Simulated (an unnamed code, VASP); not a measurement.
**PbO (tetragonal PbO monolayer) in two plane-wave programs**

Aim: how closely do two programs agree when they are given the same cell, functional and k mesh? Of the first pair: The structure shown is the start of the unnamed-code relaxation below; VASP solves that cell, so the two are compared at the walk's first step.

Program: the unnamed code. Level of theory: plane waves, with VASP 6.6.1 beside it; PBE with D3(BJ). Results are calculated unless marked as measured.

## Step 1: Set-up

The cell holds 4 atoms: 2 Pb and 2 O. Cell: a = 4.050 Å, b = 4.050 Å, c = 33.814 Å, α = 90.0°, β = 90.0°, γ = 90.0°. Vacuum lies along c.

## Step 2: unnamed code: relaxation, PBE with D3(BJ)

The unnamed code runs on its default PAW (the set named soft_2) files.

The two programs are compared at the cell with which this relaxation starts, whose forces are those of its first step.

File input.yaml:

```yaml
crystal:
  lattice:
    - [4.05, 0.0, 0.0]
    - [0.0, 4.05, 0.0]
    - [0.0, 0.0, 33.8142135623]
  atoms:
    - { symbol: Pb, position: [0.5, 0.0, 0.4790884747] }
    - { symbol: O, position: [0.0, 0.0, 0.5] }
    - { symbol: O, position: [0.5, 0.5, 0.5] }
    - { symbol: Pb, position: [0.0, 0.5, 0.5209115253] }
  periodic: [true, true, false]
kpoints:
  mp_grid: { grid: [8, 8, 1] }
hamiltonian:
  xc: pbe
  dispersion: d3bj
scf:
  occupations: { method: fermi_dirac, width: 0.05 }
  convergence: { dr2_threshold: 1.0e-09 }
relax:
  f_tol: 0.004
  max_steps: 90
  cell: {}
output:
  write_potential: true
  write_density: true
  volumetric_format: npy
```

On the command line:

```
dft run input.yaml --threads 2 --pin off --max-ram 3072MiB --backend cpu --events-out ev --progress --plain --runs-dir out
```

Numbers of over 12 decimals in the logs are rounded to 6 here.

What it wrote:

```text
Warning: relax.cell: scf.convergence.dr2_threshold = 1e-9 eV is looser than the 3.07020944278e-10 eV advised for a relaxation that steers and ends on the stress (1e-10 eV for each atom of the cell: 4, times the square of relax.cell.stress_2d_tol = 0.05 N/m over 11.4 Å (the atoms' height at the walk's start and 5 Å past either face), 4.381e-2 GPa, over a crystal's default 0.05). What an SCF threshold leaves in a stress goes as its square root, and in the free energy as the threshold itself, and one threshold admits the most on a small cell: [figures from the program's tests cut] Set scf.convergence.dr2_threshold to 3.07020944278e-10 eV or tighter. [rest of the remark cut]
Engine: dft, x86_64-unknown-linux-gnu
Pseudopotentials: kind: paw
Pseudopotential: Pb, paw, valence charge 14, recommended cutoff 420 eV (normal), Pb.paw
Pseudopotential: O, paw, valence charge 6, recommended cutoff 420 eV (normal), O.paw
Functional definition: PBE
  parameter kappa = 0.804
  parameter beta = 0.066725
  exchange = pbe_x(kappa = kappa, mu = beta*pi^2/3)
  correlation = pbe_c(beta = beta)
Crystal: 4 atoms, lattice volume = 554.638 Å³
Basis set: ecut = 420 eV, 10897 PW (Γ), exchange–correlation on 60×60×480 points (8 copies of the dense FFT grid, shifted against one another)
Bands: 24, of which v1, the nominal top of the filled ones, is band 20 counted from 1 (19 counted from 0)
Symmetry: 16 space group operations
Space group: P4/nmm (ITA 129), of the structure as read, at distance tolerance 8.2e-5 Å
k-points: 15 of 64
Non-local potential: Pb, projectors of the file, l = 0: 2, l = 1: 2, l = 2: 2, l = 3: 2
Non-local potential: O, projectors of the file, l = 0: 2, l = 1: 2, l = 2: 1
PAW form: soft (Blöchl's): semilocal exchange-correlation on the pseudo side does not see the compensation charge
PAW one-centre angular grid: Pb, 590 points (default); XC on 64 Gauss nodes
PAW one-centre angular grid: O, 110 points (default); XC on 64 Gauss nodes
Initial density: superposition of atomic densities (neutral atoms: chi_scale 0, normalization atom), corrected by the library's trained network
Initial wavefunctions: pseudopotential atomic-orbital guess
Functional: x = pbe(κ = 0.804, μ = 0.219515), c = pbe(β = 0.066725)
SCF iter   1: F=—  HF=-24944.185830 eV  |F-HF|=—  |Δ(HF+E_count)|=         —  Δρ=2.34e-3  dr2=1.39e-2  ethr=1.77e-3  ⟨swp⟩=12.5  Hψ=2936  notcnv=0
preconditioner: auto → Resta (q_TF=auto, 1.760 Å⁻¹)  ε∞=1.4  [insulator: Δε(μ)=1.541 eV  Ē_g=15.561 eV  σ=0.050 eV  W_gap=1.00  n_scr=54 (ndim 8)  ℏωp=10.0 eV  f_vac=0.831  D(μ)=0.00/eV (n_scr^D=0)  ε∞_Penn≈1.4  vacuum switching on, ρ_ref=1.8e-2 e/Å³]
SCF iter   2: F=—  HF=-24944.191558 eV  |F-HF|=—  |Δ(HF+E_count)|=   5.73e-3  Δρ=1.12e-3  dr2=3.82e-3  ethr=3.47e-5  ⟨swp⟩=4.1  Hψ=1158  notcnv=0
SCF iter   3: F=—  HF=-24944.194793 eV  |F-HF|=—  |Δ(HF+E_count)|=   3.24e-3  Δρ=9.52e-4  dr2=4.89e-3  ethr=9.54e-6  ⟨swp⟩=3.4  Hψ=890  notcnv=0
SCF iter   4: F=—  HF=-24944.193976 eV  |F-HF|=—  |Δ(HF+E_count)|=   8.17e-4  Δρ=8.20e-5  dr2=3.51e-5  ethr=9.54e-6  ⟨swp⟩=3.4  Hψ=730  notcnv=0
SCF iter   5: F=—  HF=-24944.193951 eV  |F-HF|=—  |Δ(HF+E_count)|=   2.47e-5  Δρ=3.00e-5  dr2=3.50e-6  ethr=8.78e-8  ⟨swp⟩=3.9  Hψ=1017  notcnv=0
SCF iter   6: F=—  HF=-24944.194004 eV  |F-HF|=—  |Δ(HF+E_count)|=   5.32e-5  Δρ=9.09e-6  dr2=5.68e-7  ethr=8.75e-9  ⟨swp⟩=2.7  Hψ=762  notcnv=0
SCF iter   7: F=—  HF=-24944.194004 eV  |F-HF|=—  |Δ(HF+E_count)|=   1.22e-9  Δρ=1.61e-6  dr2=1.22e-8  ethr=1.42e-9  ⟨swp⟩=3.1  Hψ=842  notcnv=0
SCF iter   8: F=—  HF=-24944.194005 eV  |F-HF|=—  |Δ(HF+E_count)|=   4.87e-8  Δρ=4.87e-7  dr2=1.67e-9  ethr=3.04e-11  ⟨swp⟩=3.8  Hψ=934  notcnv=0
SCF iter   9: F=-24944.194005 eV  HF=-24944.194005 eV  |F-HF|=3.64e-11  |Δ(HF+E_count)|=  2.95e-10  Δρ=8.39e-8  dr2=2.21e-11  ethr=2.50e-12  ⟨swp⟩=12.4  Hψ=3086  notcnv=0
SCF 1 converged in 9 iterations: F = -24944.194005 eV  dr2 = 2.21e-11
  greatest PAW one-centre occupation: 0.987 electrons in one spin orbital (limit 2), on the Pb atom at site 3 (counted from 0), in its partial waves of l = 2
relax step   1: F+E_penalty+E_count = -24944.19400450 eV  Δ(F+E_penalty+E_count) = +0.000e0 eV  max|allowed force component| = 6.613e0 eV/Å  Δτ_max = 0.0000 Å  P = +21.281 N/m  Ω = 554.638 Å³  fix = [c, alpha, beta]  reactions: c +0.000 N/m  (9 SCF iters, accepted)
[...]
relax step   8: F+E_penalty+E_count = -24947.63536700 eV  Δ(F+E_penalty+E_count) = -2.730e-4 eV  max|allowed force component| = 1.736e-3 eV/Å  Δτ_max = 0.0008 Å  P = -0.007 N/m  Ω = 544.540 Å³  energy of the carried Pulay correction = +2.262e-4 eV  fix = [c, alpha, beta]  reactions: c +0.000 N/m  (6 SCF iters, accepted)
[...]
relax step   9: F+E_penalty+E_count = -24947.63516290 eV  Δ(F+E_penalty+E_count) = +2.041e-4 eV  max|allowed force component| = 1.713e-3 eV/Å  Δτ_max = 0.0000 Å  P = -0.009 N/m  Ω = 544.540 Å³  fix = [c, alpha, beta]  reactions: c +0.000 N/m  stress off target by 8.86e-3 N/m on what of the cell is left free  SCF on the basis re-selected at this cell (its energy is not comparable with the rows above)  (4 SCF iters)
basis re-selected at this cell: Δ(F+E_penalty+E_count) = +2.041e-4 eV, ΔP = -0.002 N/m vs the last step (what re-selecting the basis moved, of the pressure what is left beyond the Pulay correction that the steps carried, after the strain that the cell walked since its last selection, with what the two solves' SCF thresholds leave and, on support functions, any second-order correction that the steps lacked; it is no m [...]
WARN: The output density's exchange-correlation potential varies sharply where the density is thin. Do not read a vacuum level from v_tot or v_xc, or from such a field of the output density. On a cell that repeats whose density bears no net charge and no dipole along the vacuum's axis use v_es (v_loc + v_h of the components); under efield.dipole_correction with no amplitude use v_es + v_field, which holds any externa [...]
SCF converged after 4 iterations
Free energy (F): -24947.635163 eV
Harris-Foulkes:  -24947.635163 eV  (|F-HF|=5.75e-10)
Internal energy: -24947.635163 eV  (E = F + TS)
E sigma→0 (E₀):  -24947.635163 eV
Fermi energy:    -3.235999 eV
--- Per-component energies (eV) ---
  E_band       = -603.138930
  E_kinetic    = 925.928276
  E_local      = -67518.352558  (includes V_loc(G=0)·N_el)
  E_nonlocal   = 797.929856
  E_hartree    = 33192.544144
  E_xc         = -587.888614
  E_vxc        = -451.498415  (∫ρ·V_xc dr)
  E_paw        = -21128.331827  (= ΣΔE_a)
  E_vpaw       = -742.239321  (= ΣTr[D̂ρ^β])
  E_aug_tail   = 0.004866  (compensation charges beyond the density's cutoff)
  E_ewald      = 29371.079845
  E_disp       = -0.549152  (pairwise vdW)
  E_smearing   = -0.000000  (= −TS)
  E_closure    = -0.000000  (closes the sum)
  Σ components = -24947.635163   (vs F -24947.635163, Δ=0.00e0)
--- Forces (eV/Å), atoms counted from 1 ---
  atom   1  Pb     0.00000000     0.00000000    -0.00171311
  atom   2  O      0.00000000     0.00000000    -0.00000000
  atom   3  O      0.00000000     0.00000000     0.00000000
  atom   4  Pb     0.00000000     0.00000000     0.00171311
  max |Σ_I F_I| component: 0.00e0 eV/Å
--- 2D stress c σ (N/m, compression-positive) ---
       -0.008864       0.000000       0.000000
        0.000000      -0.008864       0.000000
        0.000000       0.000000       0.000000
  P = ½ c Tr σ = -0.0089 N/m
--- Band table (eV; the first three rows and the last of 15) ---
  k-point 0: bands = [... 16 lower, -5.6523, -5.5661, -5.5661, -4.5717, -1.9788 (-1.9788°), -1.9548 (-1.9548°), -0.0236, 0.0271]
  k-point 1: bands = [... 16 lower, -5.9139, -5.6692, -5.5313, -4.5837, -1.6816 (-1.6816°), -1.6612 (-1.6612°), 0.1370, 0.1480]
  k-point 2: bands = [... 16 lower, -6.2176, -5.9575, -5.6645, -4.6534, -1.0874 (-1.0874°), -0.9893 (-0.9893°), -0.5179, 0.6015]
  k-point 14: bands = [... 16 lower, -5.8419, -5.8419, -4.9555, -4.9555, -1.3664, -1.3664, 0.6482, 0.6482]
  ° read free of the cell's end (the report's vacuum.weakly_bound_levels)
--- Relaxed structure (7 steps of the walk, 7 accepted, 2 SCFs on fresh bases) ---
  F+E_penalty+E_count = -24947.63516290 eV   max|allowed force component| = 1.713e-3 eV/Å   (the final SCF, on the basis selected at the relaxed cell)
  cell:  # Å, volume = 544.5403 Å³
    - [4.012965, 0, 0.0]
    - [0, 4.012965, 0.0]
    - [0.0, 0.0, 33.8142135623]
  atoms:
    - { symbol: Pb, position: [0.5, 0, 0.464322] }
    - { symbol: O, position: [0, 0, 0.5] }
    - { symbol: O, position: [0.5, 0.5, 0.5] }
    - { symbol: Pb, position: [0, 0.5, 0.535678] }
```

It took 50 s on 2 threads of AMD EPYC 7B13 (Zen 3), shared host; peak memory 0.79 GiB.

Reading the cycles: dr2 is the Hartree energy of the density residual (eV), the measure of convergence; HF is the Harris–Foulkes estimate of the energy, which meets the free energy F at convergence.

## Step 3: VASP: single point, PBE with D3(BJ), start cell, pair 1

The same cell, functional, mesh and smearing now go to VASP, with its own data sets.

Lines of VASP's logs that name or quote its potential files are left out.

File INCAR:

```
SYSTEM = PbO
PREC = Accurate
ENCUT = 520
EDIFF = 1E-06
NELM = 120
ISMEAR = -1
SIGMA = 0.05
LREAL = .FALSE.
ALGO = Normal
GGA = PE
IVDW = 12
NBANDS = 26
LORBIT = 11
LWAVE = .FALSE.
LCHARG = .FALSE.
ISIF = 2
LDIPOL = .TRUE.
IDIPOL = 3
DIPOL = 0.5 0.5 0.5
LVHAR = .TRUE.
LASPH = .TRUE.
GGA_COMPAT = .FALSE.
EFERMI = MIDGAP
NELMDL = -8
```

File POSCAR:

```
PbO
1.0
    4.0500000000      0.0000000000      0.0000000000
    0.0000000000      4.0500000000      0.0000000000
    0.0000000000      0.0000000000     33.8142140000
Pb O
2 2
Direct
    0.5000000000      0.0000000000      0.4790884685
    0.0000000000      0.5000000000      0.5209115315
    0.0000000000      0.0000000000      0.5000000000
    0.5000000000      0.5000000000      0.5000000000
```

File KPOINTS:

```
Automatic mesh
0
Gamma
8 8 1
0 0 0
```

PAW data sets: Pb_d and O (PBE family, release 64).

On the command line:

```
mpirun -np 1 vasp_std
```

What it wrote:

```text
[banner, memory and clock lines left out]
running    1 mpi-ranks, on    1 nodes
 distrk:  each k-point on    1 cores,    1 groups
 distr:  one band on    1 cores,    1 groups

 POSCAR found type information on POSCAR PbO
 POSCAR found :  2 types and       4 ions
 LDA part: xc-table for (Slater+PW92), standard interpolation
 POSCAR, INCAR and KPOINTS ok, starting setup
 FFT: planning ... GRIDC
 FFT: planning ... GRID_SOFT
 FFT: planning ... GRID
 WAVECAR not read
 entering main loop
       N       E                     dE             d eps       ncg     rms          rms(c)
DAV:   1     0.406902069658E+03    0.40690E+03   -0.16029E+04   964   0.113E+03
DAV:   2     0.542519650526E+02   -0.35265E+03   -0.34627E+03   970   0.330E+02
DAV:   3    -0.204628960150E+02   -0.74715E+02   -0.73385E+02  1174   0.163E+02
DAV:   4    -0.230393979760E+02   -0.25765E+01   -0.25738E+01   968   0.335E+01
DAV:   5    -0.230941165866E+02   -0.54719E-01   -0.54686E-01  1064   0.442E+00
DAV:   6    -0.230950644921E+02   -0.94791E-03   -0.94763E-03  1092   0.625E-01
DAV:   7    -0.230950971744E+02   -0.32682E-04   -0.32681E-04  1104   0.937E-02
DAV:   8    -0.230950977595E+02   -0.58515E-06   -0.58506E-06   890   0.131E-02    0.131E+01
DAV:   9    -0.179424493020E+02    0.51526E+01   -0.29843E+01  1204   0.488E+01    0.392E+00
DAV:  10    -0.180518944836E+02   -0.10945E+00   -0.28709E+00   984   0.110E+01    0.273E+00
DAV:  11    -0.180153839744E+02    0.36511E-01   -0.10985E+00  1230   0.112E+01    0.146E+00
DAV:  12    -0.179534214847E+02    0.61962E-01   -0.37618E-01  1278   0.557E+00    0.304E-01
DAV:  13    -0.179582000645E+02   -0.47786E-02   -0.23973E-02   868   0.117E+00    0.149E-01
DAV:  14    -0.179567420523E+02    0.14580E-02   -0.11253E-02  1220   0.796E-01    0.896E-02
[...]
DAV:  19    -0.179587071888E+02   -0.21048E-03   -0.63927E-05  1028   0.853E-02    0.955E-03
DAV:  20    -0.179588947320E+02   -0.18754E-03   -0.34193E-05   908   0.612E-02    0.426E-03
DAV:  21    -0.179589497557E+02   -0.55024E-04   -0.47610E-06   684   0.118E-02    0.243E-03
DAV:  22    -0.179589864147E+02   -0.36659E-04   -0.28464E-06   686   0.939E-03    0.110E-03
DAV:  23    -0.179589979795E+02   -0.11565E-04   -0.68575E-07   710   0.544E-03    0.223E-04
DAV:  24    -0.179590026325E+02   -0.46531E-05   -0.17534E-07   704   0.406E-03    0.419E-04
DAV:  25    -0.179590041439E+02   -0.15113E-05   -0.82649E-08   694   0.446E-03    0.786E-05
DAV:  26    -0.179590044588E+02   -0.31490E-06   -0.13189E-08   744   0.977E-04
   1 F= -.18524867E+02 E0= -.18524867E+02  d E =-.489337E-07
```

(Continued in part 2 of 2.)

[Lines on the potential files, build, host, timing and source positions are cut from VASP's logs without a mark.]

[Logs are printed without paths, hosts, clocks, repeated set-up lines and the standing remarks that a program may print on its own settings, such as how far it seeks lower states.]

[Hosts, paths, dates, database ids (printed as entryN), source tags and the programs' standing remarks are cut or masked in the printed files.]

[VASP runs that did not converge can be left out without a line of their own.]
